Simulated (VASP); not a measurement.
These are PBEsol GGA, VASP's PBE PAW potentials (set 64) (plane waves; VASP) values and carry that method's errors. For the alloy's cell: Numerical set-up: 400 eV cut-off, 4×4×7 Γ-centred mesh, tetrahedra with Blöchl corrections, potentials In_d Sb Al.

| end member | E (eV/atom) | V (Å³/atom) | gap (eV) |
|---|---|---|---|
| AlSb (zinc blende) | -4.4335 | 29.34 | 1.13 |
| InSb (zinc blende) | -3.8500 | 34.62 | 0.00 |

An ordered cell with a fraction 0.50 of the second end member relaxes to

```cif
data_Al3In3Sb6
_chemical_formula_sum 'In3 Sb6 Al3'
_space_group_name_H-M_alt 'R3m :H'
_space_group_IT_number 160
_space_group_name_Hall 'R 3 -2"'
_cell_length_a 4.48385
_cell_length_b 4.48385
_cell_length_c 21.95288
_cell_angle_alpha 90.000
_cell_angle_beta 90.000
_cell_angle_gamma 120.000
loop_
_atom_site_label
_atom_site_type_symbol
_atom_site_symmetry_multiplicity
_atom_site_Wyckoff_symbol
_atom_site_fract_x
_atom_site_fract_y
_atom_site_fract_z
_atom_site_occupancy
In1 In 3 a 0.00000 0.00000 0.99947 1
Sb1 Sb 3 a 0.00000 0.00000 0.37915 1
Sb2 Sb 3 a 0.00000 0.00000 0.87096 1
Al1 Al 3 a 0.00000 0.00000 0.50042 1
```
(The calculation used a cell of 8 atoms; values per cell refer to that cell.)

Unless said otherwise, spin-orbit coupling is left out, though it shifts the bands of the heavy elements here.

Estimate the mixing energy, the deviation from a linear volume and the gap.

Its energy is -4.1271 eV/atom, so the mixing energy is 15 meV/atom. The volume of 31.85 Å³/atom lies -0.4 % from the linear mean. The cell is gapped, 0.41 eV.
